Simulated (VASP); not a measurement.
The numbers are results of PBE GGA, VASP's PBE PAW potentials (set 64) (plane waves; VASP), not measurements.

A VASP calculation is set up with these files.

KPOINTS:
```
Automatic mesh
0
Gamma
6 6 3
0 0 0
```

POSCAR:
```
ZrSe2
3.84540
  0.5000000000  -0.8660253810   0.0000000000
  0.5000000000   0.8660253810   0.0000000000
  0.0000000000   0.0000000000   1.6286472149
Zr Se
1 2
Cart
  0.0000000000   0.0000000000   0.0000000000
  0.5000000000   0.2886757043   0.4153050398
  0.5000000000  -0.2886757043   1.2133421751
```

INCAR:
```
SYSTEM  =  ZrSe2
PREC  =  Accurate; ENCUT  =  400; LREAL  =  .False.
LASPH  =  .True.; NBANDS  =  13
EDIFF  =  1E-6; NELM  =  100; ALGO  =  Normal
LMAXMIX  =  4
ISMEAR  =  0; SIGMA  =  0.05
GGA  =  PE
ISIF  =  2
LWAVE  =  .False.; LCHARG  =  .False.
```

POTCAR, in this order: Zr_sv Se (PBE.64 set). Program: vasp_std.

The resulting files:

File OSZICAR:
```
       N       E                     dE             d eps       ncg     rms          rms(c)
DAV:   1     0.164422595868E+03    0.16442E+03   -0.10036E+04   442   0.136E+03
DAV:   2    -0.931694139444E+01   -0.17374E+03   -0.17326E+03   567   0.323E+02
DAV:   3    -0.210723362054E+02   -0.11755E+02   -0.11742E+02   792   0.764E+01
DAV:   4    -0.213328845273E+02   -0.26055E+00   -0.26052E+00   585   0.107E+01
DAV:   5    -0.213408930432E+02   -0.80085E-02   -0.80084E-02   666   0.139E+00    0.124E+01
DAV:   6    -0.195849486811E+02    0.17559E+01   -0.96727E+00   475   0.183E+01    0.518E+00
DAV:   7    -0.195450405329E+02    0.39908E-01   -0.68416E-01   591   0.576E+00    0.231E+00
DAV:   8    -0.195439998657E+02    0.10407E-02   -0.10897E-01   550   0.232E+00    0.580E-01
DAV:   9    -0.195462503937E+02   -0.22505E-02   -0.12014E-02   657   0.879E-01    0.238E-01
DAV:  10    -0.195464536748E+02   -0.20328E-03   -0.18418E-03   665   0.365E-01    0.613E-02
DAV:  11    -0.195464519776E+02    0.16971E-05   -0.16630E-04   671   0.953E-02    0.239E-02
DAV:  12    -0.195464634339E+02   -0.11456E-04   -0.46707E-05   583   0.462E-02    0.852E-03
DAV:  13    -0.195464652338E+02   -0.17999E-05   -0.39220E-06   531   0.160E-02    0.390E-03
DAV:  14    -0.195464653485E+02   -0.11465E-06   -0.91315E-07   296   0.707E-03
   1 F= -.19546465E+02 E0= -.19546465E+02  d E =-.129871E-09
```

OUTCAR:
```
------------------------ aborting loop because EDIFF is reached ----------------------------------------
  FORCE on cell =-STRESS in cart. coord.  units (eV):
  Direction    XX          YY          ZZ          XY          YZ          ZX
  --------------------------------------------------------------------------------------
  Total       -1.1532836     -1.1532836     -0.6540254      0.0000000     -0.0000000      0.0000000
  in kB      -23.0390462    -23.0390450    -13.0654079      0.0000000     -0.0000000      0.0000000
  external PRESSURE =     -19.7144997 kB  Pullay stress =       0.0000000 kB
  volume of cell :       80.20
      direct lattice vectors                 reciprocal lattice vectors
     1.922700000 -3.330214000  0.000000000     0.260050970 -0.150140501  0.000000000
     1.922700000  3.330214000  0.000000000     0.260050970  0.150140501  0.000000000
     0.000000000  0.000000000  6.262800000     0.000000000  0.000000000  0.159672990
  FREE ENERGIE OF THE ION-ELECTRON SYSTEM (eV)
  ---------------------------------------------------
  free  energy   TOTEN  =       -19.5464653485 eV

  energy  without entropy=      -19.5464653483  energy(sigma->0) =      -19.54646535
```
(Selected blocks of OUTCAR.)

OUTCAR:
```
 val. band max:        3.9407375265   @ k =   0.0000   0.0000   0.0000

 cond. band min:       4.3418782573   @ k =   0.5000   0.0000   0.3333


 Fermi energy:         4.1358250656

 k-point     1 :       0.0000    0.0000    0.0000
  band No.  band energies     occupation
      1     -45.7156      2.00000
      2     -23.7280      2.00000
      3     -23.6329      2.00000
      4     -23.6329      2.00000
      5      -9.0817      2.00000
      6      -7.9510      2.00000
      7      -0.5815      2.00000
      8       1.4017      2.00000
      9       1.4017      2.00000
     10       3.8750      2.00000
     11       3.8750      2.00000
     12       3.9407      2.00000
     13       4.9680      0.00000

 k-point     2 :       0.1667    0.0000    0.0000
  band No.  band energies     occupation
      1     -45.7132      2.00000
      2     -23.7195      2.00000
      3     -23.6709      2.00000
      4     -23.6413      2.00000
      5      -8.8638      2.00000
      6      -7.9641      2.00000
      7      -0.2286      2.00000
      8       1.1019      2.00000
      9       1.5158      2.00000
     10       2.2835      2.00000
     11       3.2160      2.00000
     12       3.7247      2.00000
     13       4.9253      0.00000

 k-point     3 :       0.3333   -0.0000    0.0000
  band No.  band energies     occupation
      1     -45.7084      2.00000
      2     -23.7465      2.00000
      3     -23.7016      2.00000
      4     -23.6578      2.00000
      5      -8.3851      2.00000
      6      -7.9846      2.00000
      7       0.2148      2.00000
      8       0.7419      2.00000
      9       1.0191      2.00000
     10       1.6237      2.00000
     11       2.6519      2.00000
     12       2.6890      2.00000
     13       4.5856      0.00000

 k-point     4 :       0.5000    0.0000    0.0000
  band No.  band energies     occupation
      1     -45.7060      2.00000
      2     -23.7832      2.00000
      3     -23.6930      2.00000
...
```

The compound is ZrSe2 in the 1T layered structure. The cell was not relaxed at this level. The run is one of a series of settings (NBANDS = 13 against the base run), some of them coarse on purpose.
